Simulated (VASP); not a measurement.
# NiPt: structure and properties in VASP, part 2 of 6

Aim: relax NiPt, then compute properties on the relaxed cell. The start is a computed cell from the Materials Project.

VASP 6.6.1, plane waves and PAW; the level of theory is named at each step.

So far, largest spin moment in the PAW sphere (μB): step 2 (magnetic order: ferromagnetic) 0.623.

## (4) Magnetic order: antiferromagnetic, q = (1/2, 1/2, 1/2)

Level of this step: LDA, spin-polarised from an antiferromagnetic start; plane waves and PAW (Ni, Pt) (VASP).

Next, a pattern with opposite moments, which needs a doubled cell; q is given in the reciprocal vectors of the primitive cell.

Contents of INCAR:

```
SYSTEM = NiPt
PREC = Accurate
ENCUT = 400
EDIFF = 1E-06
NELM = 100
ISMEAR = 1
SIGMA = 0.2
LREAL = .FALSE.
ALGO = Normal
GGA = CA
NBANDS = 28
ISPIN = 2
MAGMOM = 1 -1 0 0
LASPH = .TRUE.
LMAXMIX = 4
LORBIT = 11
LWAVE = .FALSE.
LCHARG = .FALSE.
KPAR = 4
ISIF = 2
```

Contents of POSCAR:

```
NiPt
1.0
    5.4198795882      0.0000000000      0.0000000000
    2.7099397941      2.7099397941      0.0000000000
    2.7099397941      0.0000000000      3.5783200000
Ni Pt
2 2
Direct
    0.7500000000      0.5000000000      0.5000000000
    0.2500000000      0.5000000000      0.5000000000
    0.0000000000      0.0000000000      0.0000000000
    0.5000000000      0.0000000000      0.0000000000
```

Contents of KPOINTS:

```
Automatic mesh
0
Gamma
8 8 8
0 0 0
```

Potentials, in the order of the species: Ni and Pt (LDA family, release 64).

Started as:

```bash
mpirun -np 4 vasp_std
```

What it wrote:

```text
[... set-up lines as in an earlier step ...]
 entering main loop
       N       E                     dE             d eps       ncg     rms          rms(c)
DAV:   1     0.254232943799E+03    0.25423E+03   -0.15777E+04  6792   0.144E+03
DAV:   2    -0.138529804507E+02   -0.26809E+03   -0.25318E+03  6844   0.325E+02
DAV:   3    -0.309584520164E+02   -0.17105E+02   -0.16423E+02  7356   0.966E+01
DAV:   4    -0.312842003794E+02   -0.32575E+00   -0.32495E+00  7296   0.127E+01
DAV:   5    -0.312939939504E+02   -0.97936E-02   -0.97923E-02  7760   0.226E+00    0.228E+01
DAV:   6    -0.330133976157E+02   -0.17194E+01   -0.29817E+01  7368   0.102E+02    0.242E+01
DAV:   7    -0.285534210489E+02    0.44600E+01   -0.15764E+01  8128   0.102E+02    0.914E+00
DAV:   8    -0.283854055556E+02    0.16802E+00   -0.13151E+00  8572   0.130E+01    0.310E+00
DAV:   9    -0.283683407047E+02    0.17065E-01   -0.68835E-02  9384   0.277E+00    0.107E+00
DAV:  10    -0.283673873395E+02    0.95337E-03   -0.10969E-02  9296   0.111E+00    0.615E-01
DAV:  11    -0.283673835815E+02    0.37580E-05   -0.41258E-03 10160   0.742E-01    0.249E-01
DAV:  12    -0.283679248920E+02   -0.54131E-03   -0.37388E-03 10136   0.817E-01    0.182E-01
DAV:  13    -0.283681416293E+02   -0.21674E-03   -0.15235E-03 10208   0.420E-01    0.121E-01
DAV:  14    -0.283683586226E+02   -0.21699E-03   -0.22264E-03  8720   0.592E-01    0.105E-01
DAV:  15    -0.283684518588E+02   -0.93236E-04   -0.10488E-03 10224   0.372E-01    0.749E-02
DAV:  16    -0.283685144762E+02   -0.62617E-04   -0.17643E-03  8180   0.502E-01    0.322E-02
DAV:  17    -0.283685282926E+02   -0.13816E-04   -0.19144E-04 10220   0.137E-01    0.161E-02
DAV:  18    -0.283685318025E+02   -0.35099E-05   -0.16356E-04  8044   0.153E-01    0.501E-03
DAV:  19    -0.283685324053E+02   -0.60275E-06   -0.42736E-06  6296   0.162E-02
   1 F= -.28368532E+02 E0= -.28367423E+02  d E =-.332713E-02  mag=    -0.0000
```

Wall time 64 s (4 MPI ranks of AMD EPYC 7R43, shared host); peak memory 0.77 GiB; 4.2 min of CPU time.

OUTCAR, selected parts (step 4):

```text
  LATTYP: Found a body centered tetragonal cell.
 ALAT       =     3.8324336100
 C/A-ratio  =     1.8673878606

The static configuration has the point symmetry D_4h.

 Found     59 irreducible k-points:

   k-points           NKPTS =     59   k-points in BZ     NKDIM =     59   number of bands    NBANDS=     28

   dimension x,y,z NGX =    36 NGY =   28 NGZ =   30
   dimension x,y,z NGXF=    72 NGYF=   56 NGZF=   60

   ENCUT  =  400.0 eV  29.40 Ry    5.42 a.u.   8.84  6.25  7.32*2*pi/ulx,y,z

   NELECT =      40.0000    total number of electrons

 E-fermi :  10.0108

 spin component 1
 k-point     1 :       0.0000    0.0000    0.0000
  band No.  band energies     occupation
    ...
     13       8.6889      1.00000
     14       8.7312      1.00000
     15       9.0213      1.00000
     16       9.2787      1.00000
     17       9.8162      1.02208
     18      10.0861      0.20488
     19      10.3023     -0.02949
     20      10.3023     -0.02949
     21      10.8686     -0.00000
     22      13.1075     -0.00000
    ...

 k-point     2 :       0.1250    0.0000    0.0000
  band No.  band energies     occupation
    ...
     15       9.0552      1.00000
     16       9.2508      1.00000
     17       9.6267      1.01025
     18       9.7650      1.03546
     19       9.9415      0.77458
     20      10.2517     -0.03539
     21      10.5072     -0.00125
     22      13.5978     -0.00000
     23      15.3128      0.00000
     24      16.9091      0.00000
    ...

 k-point     3 :       0.2500    0.0000    0.0000
  band No.  band energies     occupation
    ...
     16       9.1178      1.00000
     17       9.2500      1.00000
     18       9.5611      1.00331
     19       9.6303      1.01081
     20       9.8121      1.02443
     21      10.1125      0.12521
     22      12.8946     -0.00000
     23      14.2965      0.00000
     24      15.8796      0.00000
     25      17.7360      0.00000
    ...

 k-point     4 :       0.3750    0.0000    0.0000
  band No.  band energies     occupation
    ...
     17       9.1785      1.00000
     18       9.2452      1.00000
     19       9.4393      1.00020
     20       9.6064      1.00745
     21       9.9159      0.85574
     22      11.1374     -0.00000
     23      14.7132      0.00000
     24      15.2257      0.00000
     25      18.1799      0.00000
     26      19.3747      0.00000
    ...

  Total       -4.3691080     -4.3691080     -4.4514745      0.0000000     -0.0000000     -0.0000000
  in kB     -133.1910092   -133.1910092   -135.7019284      0.0000000     -0.0000000     -0.0000000
  external PRESSURE =    -134.0279823 kB  Pullay stress =       0.0000000 kB

  energy-cutoff  :      400.00
  volume of cell :       52.56
      direct lattice vectors                 reciprocal lattice vectors
     5.419879588  0.000000000  0.000000000     0.184505944 -0.184505944 -0.139730376
     2.709939794  2.709939794  0.000000000     0.000000000  0.369011888  0.000000000
     2.709939794  0.000000000  3.578320000     0.000000000  0.000000000  0.279460753

 POSITION                                       TOTAL-FORCE (eV/Angst)
 -----------------------------------------------------------------------------------
      6.77485      1.35497      1.78916         0.000000     -0.000000      0.000000
      4.06491      1.35497      1.78916        -0.000000     -0.000000     -0.000000
      0.00000      0.00000      0.00000         0.000000      0.000000      0.000000
      2.70994      0.00000      0.00000         0.000000      0.000000     -0.000000
 -----------------------------------------------------------------------------------
    total drift:                                0.000000      0.000000      0.000000

  FREE ENERGIE OF THE ION-ELECTRON SYSTEM (eV)
  ---------------------------------------------------
  free  energy   TOTEN  =       -28.3685324053 eV

  energy  without entropy=      -28.3652052784  energy(sigma->0) =      -28.36742336

 total charge
# of ion       s       p       d       tot
------------------------------------------
    1        0.438   0.461   8.345   9.245
    2        0.438   0.461   8.345   9.245
    3        0.700   0.634   8.029   9.363
    4        0.700   0.634   8.029   9.363
--------------------------------------------------
tot          2.276   2.192  32.748  37.216

[... 2 parts as in an earlier step ...]

[... 6 further parts left out ...]
```

Numbers from this step:

| Quantity | Value |
| --- | --- |
| SCF cycles | 19 |
| irreducible k-points | 59 |
| free energy (TOTEN) | -28.37 eV |
| energy at zero smearing | -28.37 eV |
| Fermi energy | 10.01 eV |
| pressure | -13.40 GPa |

The energy lies -1.9 meV an atom from the first pattern. The moments fall under 0.1 μB, and the mesh shows no gap.

## (5) Magnetic order: antiferromagnetic, q = (1/2, 1/2, 0)

Next, a pattern with opposite moments, which needs a doubled cell; q is given in the reciprocal vectors of the primitive cell.

INCAR is that of step 4.

Contents of POSCAR:

```
NiPt
1.0
    5.4198795882      0.0000000000      0.0000000000
    2.7099397941      2.7099397941      0.0000000000
    0.0000000000      0.0000000000      3.5783200000
Ni Pt
2 2
Direct
    0.0000000000      0.5000000000      0.5000000000
    0.5000000000      0.5000000000      0.5000000000
    0.0000000000      0.0000000000      0.0000000000
    0.5000000000      0.0000000000      0.0000000000
```

Contents of KPOINTS:

```
Automatic mesh
0
Gamma
8 8 6
0 0 0
```

Started as:

```bash
mpirun -np 4 vasp_std
```

What it wrote:

```text
[... set-up lines as in an earlier step ...]
 entering main loop
       N       E                     dE             d eps       ncg     rms          rms(c)
DAV:   1     0.258328894966E+03    0.25833E+03   -0.15826E+04  6856   0.144E+03
DAV:   2    -0.132914093902E+02   -0.27162E+03   -0.25629E+03  7056   0.328E+02
DAV:   3    -0.308699961490E+02   -0.17579E+02   -0.16876E+02  7356   0.977E+01
DAV:   4    -0.312173837819E+02   -0.34739E+00   -0.34632E+00  7304   0.131E+01
DAV:   5    -0.312276983181E+02   -0.10315E-01   -0.10314E-01  7816   0.233E+00    0.229E+01
DAV:   6    -0.331059244925E+02   -0.18782E+01   -0.29037E+01  7556   0.102E+02    0.239E+01
DAV:   7    -0.285618794613E+02    0.45440E+01   -0.15426E+01  8192   0.101E+02    0.923E+00
DAV:   8    -0.283838072379E+02    0.17807E+00   -0.12749E+00  8952   0.133E+01    0.305E+00
DAV:   9    -0.283656649294E+02    0.18142E-01   -0.54674E-02  9172   0.238E+00    0.115E+00
DAV:  10    -0.283636963558E+02    0.19686E-02   -0.52925E-03  9436   0.747E-01    0.548E-01
DAV:  11    -0.283633934529E+02    0.30290E-03   -0.20263E-03  9488   0.595E-01    0.193E-01
DAV:  12    -0.283636726858E+02   -0.27923E-03   -0.10729E-03 10320   0.520E-01    0.158E-01
DAV:  13    -0.283637875733E+02   -0.11489E-03   -0.52855E-04 10312   0.270E-01    0.106E-01
DAV:  14    -0.283639262018E+02   -0.13863E-03   -0.10203E-03  8488   0.426E-01    0.856E-02
DAV:  15    -0.283639959317E+02   -0.69730E-04   -0.66340E-04 10252   0.316E-01    0.568E-02
DAV:  16    -0.283640381217E+02   -0.42190E-04   -0.78858E-04 10108   0.329E-01    0.304E-02
DAV:  17    -0.283640517894E+02   -0.13668E-04   -0.29360E-04 10320   0.190E-01    0.130E-02
DAV:  18    -0.283640542931E+02   -0.25037E-05   -0.93138E-05  9048   0.106E-01    0.496E-03
DAV:  19    -0.283640548806E+02   -0.58759E-06   -0.24778E-06  5624   0.140E-02
   1 F= -.28364055E+02 E0= -.28362199E+02  d E =-.556885E-02  mag=    -0.0000
```

It took 90 s on 4 MPI ranks; peak memory 0.75 GiB.

Parts of OUTCAR (step 5):

```text
   k-points           NKPTS =     60   k-points in BZ     NKDIM =     60   number of bands    NBANDS=     28

   ENCUT  =  400.0 eV  29.40 Ry    5.42 a.u.   8.84  6.25  5.84*2*pi/ulx,y,z

   NELECT =      40.0000    total number of electrons

 E-fermi :  10.0189

 spin component 1
 k-point     1 :       0.0000    0.0000    0.0000
  band No.  band energies     occupation
    ...
     10       8.2216      1.00000
     11       8.6894      1.00000
     12       9.2835      1.00000
     13       9.7993      1.03254
     14       9.8156      1.02675
     15      10.0866      0.23106
     16      10.1866      0.00075
     17      10.3059     -0.03042
     18      10.3059     -0.03042
     19      10.3539     -0.01964
    ...

 k-point     2 :       0.1250    0.0000    0.0000
  band No.  band energies     occupation
    ...
     12       9.2745      1.00000
     13       9.4214      1.00010
     14       9.7238      1.02873
     15       9.7283      1.02968
     16       9.9162      0.87748
     17      10.0608      0.32691
     18      10.1205      0.12541
     19      10.1878     -0.00054
     20      10.3048     -0.03064
     21      10.3507     -0.02036
    ...

  Total       -4.3763267     -4.3763267     -4.3747096      0.0000000      0.0000000      0.0000000
  in kB     -133.4110676   -133.4110676   -133.3617710      0.0000000      0.0000000      0.0000000
  external PRESSURE =    -133.3946354 kB  Pullay stress =       0.0000000 kB

 POSITION                                       TOTAL-FORCE (eV/Angst)
 -----------------------------------------------------------------------------------
      1.35497      1.35497      1.78916         0.000000      0.000000     -0.000000
      4.06491      1.35497      1.78916        -0.000000      0.000000     -0.000000
      0.00000      0.00000      0.00000         0.000000     -0.000000      0.000000
      2.70994      0.00000      0.00000         0.000000     -0.000000      0.000000
 -----------------------------------------------------------------------------------
    total drift:                                0.000000      0.000000      0.000000

  FREE ENERGIE OF THE ION-ELECTRON SYSTEM (eV)
  ---------------------------------------------------
  free  energy   TOTEN  =       -28.3640548806 eV

  energy  without entropy=      -28.3584860337  energy(sigma->0) =      -28.36219860

 magnetization (x)
# of ion       s       p       d       tot
------------------------------------------
    1       -0.000   0.000   0.000   0.000
    2        0.000  -0.000  -0.000  -0.000
    3        0.000   0.000   0.000   0.000
    4        0.000   0.000   0.000   0.000
--------------------------------------------------
tot          0.000   0.000   0.000   0.000

[... 1 part as in an earlier step ...]

[... 14 further parts left out ...]
```

At this level the cell is under a tension of 13.3 GPa, so at these settings it is away from equilibrium.

Numbers from this step:

```yaml
irreducible_k_points: 60
free_energy_toten: -28.36 eV
energy_at_zero_smearing: -28.36 eV
fermi_energy: 10.02 eV
pressure: -13.34 GPa
```

The energy lies -0.5 meV an atom from the first pattern. The moments fall under 0.1 μB, and the mesh shows no gap.

## (6) The orders side by side

This step: collinear orders at LDA; plane waves and PAW (VASP 6.6.1).

This step runs nothing: it gathers the runs above.

Patterns, by row:

| start | atoms | energy less that of the first (meV/atom) | largest site moment (μB) | end state |
| --- | --- | --- | --- | --- |
| ferromagnetic | 2 | 0 | 0.62 | ferromagnetic |
| antiferromagnetic, q = (0, 0, 1/2) | 4 | 2.8 | 0 | non-magnetic |
| antiferromagnetic, q = (1/2, 1/2, 1/2) | 4 | -1.9 | 0 | non-magnetic |
| antiferromagnetic, q = (1/2, 1/2, 0) | 4 | -0.5 | 0 | non-magnetic |

The session goes on in this state: ferromagnetic. It is not the lowest: another run lies 1.85 meV an atom lower. Runs that ended non-magnetic differ by up to 4.6 meV an atom among themselves, which is the error from the unlike meshes of the cells.

(Part 2 of 6 ends here.)

[Lines on the potential files, build, host, timing and source positions are cut from VASP's logs without a mark.]

[Logs are printed without paths, hosts, clocks, repeated set-up lines and the standing remarks that a program may print on its own settings, such as how far it seeks lower states.]

[Hosts, paths, dates, database ids (printed as entryN), source tags and the programs' standing remarks are cut or masked in the printed files.]

[A measured line is paired with the nearest computed mode of its activity, which favours agreement.]

[In band tables of VASP the shares of atoms and orbitals are scaled to a sum of 1 inside the atoms' spheres.]
